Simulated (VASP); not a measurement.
Given:

```xyz
3
Lattice="0.0000 3.3010 3.3010 3.3010 0.0000 3.3010 3.3010 3.3010 0.0000" Properties=species:S:1:pos:R:3 pbc="T T T"
Mg     1.6505     1.6505     1.6505
Mg     4.9515     4.9515     4.9515
Sn     3.3010     0.0000     3.3010
```

These are PBE GGA with D3 dispersion (zero damping), VASP's PBE PAW potentials (set 64) (plane waves; VASP) values and carry that method's errors. Settings: 520 eV cut-off, 8×8×8 Γ-centred mesh, first-order Methfessel-Paxton smearing of 0.10 eV, potentials Mg Sn_d.

**Question.** Give the stress tensor in GPa (positive for a compressed cell).

**Answer.** 
```
2.98  0.00  0.00
0.00  2.98  0.00
0.00  0.00  2.98
```
The pressure is its mean diagonal, 2.98 GPa.

The compound is Mg2Sn in the antifluorite structure. This cell is one point of a volume scan, at 0.94 of the reference volume.
